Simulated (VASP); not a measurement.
Computed with r2SCAN+rVV10, VASP's PBE PAW potentials (set 64) (plane waves; VASP).

VASP input:

POSCAR:
```
MnAs
1
    1.8724850764    -3.2432387824     0.0000000000
    1.8724850764     3.2432387824    -0.0000000000
   -0.0000000000     0.0000000000     5.6540688823
Mn As
2 2
Direct
  0.0000000000   1.0000000000   0.5000000000
  0.0000000000   1.0000000000   0.0000000000
  0.3333330000   0.6666670000   0.2500000000
  0.6666670000   0.3333330000   0.7500000000
```

### INCAR
```
ALGO = Normal
BPARAM = 11.95
CPARAM = 0.0093
EDIFF = 1E-6
EDIFFG = -0.02
ENCUT = 520
IBRION = 2
ISIF = 3
ISMEAR = 1
ISPIN = 2
LASPH = .TRUE.
LCHARG = .FALSE.
LMAXMIX = 4
LMIXTAU = .TRUE.
LORBIT = 10
LREAL = .FALSE.
LUSE_VDW = .TRUE.
LWAVE = .FALSE.
MAGMOM = 2*3.7 2*-0.2
METAGGA = R2SCAN
NELM = 100
NSW = 60
PREC = Accurate
SIGMA = 0.1
SYSTEM = MnAs
```

**KPOINTS**
```
Automatic mesh
0
Gamma
9 9 5
0 0 0
```

POTCAR, in this order: Mn_pv As (PBE.64 set). Program: vasp_std.

Output

File OSZICAR:
```
       N       E                     dE             d eps       ncg     rms          rms(c)
DAV:   1     0.316734131836E+03    0.31673E+03   -0.20217E+04  3904   0.151E+03
DAV:   2    -0.466674771072E+02   -0.36340E+03   -0.35020E+03  3780   0.428E+02
DAV:   3    -0.679355302513E+02   -0.21268E+02   -0.20661E+02  4360   0.110E+02
DAV:   4    -0.684339785011E+02   -0.49845E+00   -0.49621E+00  4180   0.158E+01
DAV:   5    -0.684407119181E+02   -0.67334E-02   -0.67313E-02  4258   0.217E+00    0.178E+01
DAV:   6    -0.640831482032E+02    0.43576E+01   -0.40371E+01  3970   0.712E+01    0.210E+01
DAV:   7    -0.600742767046E+02    0.40089E+01   -0.91661E+00  3896   0.372E+01    0.704E+00
DAV:   8    -0.599529572733E+02    0.12132E+00   -0.12045E+00  3990   0.747E+00    0.455E+00
DAV:   9    -0.597549500923E+02    0.19801E+00   -0.34082E-01  4154   0.534E+00    0.257E+00
DAV:  10    -0.599488581771E+02   -0.19391E+00   -0.12222E-01  3936   0.327E+00    0.108E+00
DAV:  11    -0.599974669005E+02   -0.48609E-01   -0.24551E-02  4108   0.134E+00    0.265E-01
DAV:  12    -0.600067899187E+02   -0.93230E-02   -0.89218E-03  3902   0.652E-01    0.151E-01
DAV:  13    -0.600072710152E+02   -0.48110E-03   -0.80062E-04  4058   0.183E-01    0.674E-02
DAV:  14    -0.600071711930E+02    0.99822E-04   -0.27407E-04  4164   0.114E-01    0.196E-02
DAV:  15    -0.600072027832E+02   -0.31590E-04   -0.63904E-05  3890   0.556E-02    0.162E-02
DAV:  16    -0.600072044358E+02   -0.16527E-05   -0.21233E-06  3560   0.138E-02    0.101E-02
DAV:  17    -0.600072135580E+02   -0.91221E-05   -0.51451E-06  3704   0.143E-02    0.164E-03
DAV:  18    -0.600072145900E+02   -0.10321E-05   -0.39456E-07  2026   0.453E-03    0.580E-04
DAV:  19    -0.600072149562E+02   -0.36622E-06   -0.39155E-08  1998   0.158E-03
   1 F= -.60007215E+02 E0= -.60007399E+02  d E =-.600072E+02  mag=     7.2798
       N       E                     dE             d eps       ncg     rms          rms(c)
DAV:   1    -0.600093103355E+02   -0.20957E-02   -0.41498E-02  3924   0.210E+00    0.431E-01
DAV:   2    -0.600079731335E+02    0.13372E-02   -0.10028E-02  3942   0.133E+00    0.426E-01
DAV:   3    -0.600074849288E+02    0.48820E-03   -0.98821E-04  3970   0.420E-01    0.932E-02
DAV:   4    -0.600073977308E+02    0.87198E-04   -0.28008E-04  4324   0.115E-01    0.545E-02
DAV:   5    -0.600073318488E+02    0.65882E-04   -0.10242E-04  4042   0.109E-01    0.205E-02
DAV:   6    -0.600073451030E+02   -0.13254E-04   -0.70165E-06  3648   0.211E-02    0.118E-02
DAV:   7    -0.600073477085E+02   -0.26055E-05   -0.11808E-06  2252   0.903E-03    0.401E-03
DAV:   8    -0.600073515705E+02   -0.38621E-05   -0.25540E-07  1948   0.425E-03    0.147E-03
DAV:   9    -0.600073528338E+02   -0.12633E-05   -0.74594E-08  1934   0.252E-03    0.786E-04
DAV:  10    -0.600073532748E+02   -0.44099E-06   -0.30693E-08  1938   0.140E-03
   2 F= -.60007353E+02 E0= -.60007569E+02  d E =-.138319E-03  mag=     7.2858
```

**OUTCAR**
```
------------------------ aborting loop because EDIFF is reached ----------------------------------------
  FORCE on cell =-STRESS in cart. coord.  units (eV):
  Direction    XX          YY          ZZ          XY          YZ          ZX
  --------------------------------------------------------------------------------------
  Total       -0.0392792     -0.0392792      0.0325835     -0.0000000     -0.0000000      0.0000000
  in kB       -0.9149038     -0.9149035      0.7589452     -0.0000000     -0.0000000      0.0000000
  external PRESSURE =      -0.3569540 kB  Pullay stress =       0.0000000 kB
  volume of cell :       68.79
      direct lattice vectors                 reciprocal lattice vectors
     1.872376634 -3.243050955  0.000000000     0.267040290 -0.154175808  0.000000000
     1.872376634  3.243050955  0.000000000     0.267040290  0.154175808  0.000000000
    -0.000000000  0.000000000  5.663970792     0.000000000  0.000000000  0.176554583
 POSITION                                       TOTAL-FORCE (eV/Angst)
 -----------------------------------------------------------------------------------
      3.74475      0.00000      2.83199         0.000000      0.000000     -0.000000
      3.74475      0.00000      0.00000         0.000000      0.000000     -0.000000
      1.87238      1.08102      1.41599        -0.000000      0.000000     -0.000000
      1.87238     -1.08102      4.24798         0.000000     -0.000000      0.000000
 -----------------------------------------------------------------------------------
    total drift:                                0.000000      0.000000      0.000000
  FREE ENERGIE OF THE ION-ELECTRON SYSTEM (eV)
  ---------------------------------------------------
  free  energy   TOTEN  =       -60.0073532748 eV

  energy  without entropy=      -60.0080018622  energy(sigma->0) =      -60.00756947

 total charge

# of ion       s       p       d       tot
------------------------------------------
    1        0.300   6.250   4.975  11.525
    2        0.300   6.250   4.975  11.525
    3        1.233   1.576   0.044   2.853
    4        1.233   1.576   0.044   2.853
--------------------------------------------------
tot          3.067  15.652  10.038  28.756

 magnetization (x)

# of ion       s       p       d       tot
------------------------------------------
    1        0.042   0.035   3.671   3.748
    2        0.042   0.035   3.671   3.748
    3        0.020  -0.194   0.009  -0.165
    4        0.020  -0.194   0.009  -0.165
--------------------------------------------------
tot          0.123  -0.318   7.360   7.165

 reached required accuracy - stopping structural energy minimisation
```
(Selected blocks of OUTCAR.)

File CONTCAR:
```
MnAs
   1.00000000000000
     1.8723766340814341   -3.2430509548825253    0.0000000000000000
     1.8723766340814341    3.2430509548825253    0.0000000000000000
    -0.0000000000000000    0.0000000000000000    5.6639707915264985
  Mn              As
     2     2
Direct
     1.0000000000000000    1.0000000000000000    0.5000000000000000
     1.0000000000000000    1.0000000000000000    0.0000000000000000
     0.3333330000000032    0.6666669999999968    0.2500000000000000
     0.6666669999999968    0.3333330000000032    0.7500000000000000
```

The compound is MnAs in the NiAs type structure. This run relaxes it. Symmetry was kept, so distortions that lower it aren't found. The start is the result of an earlier pass.
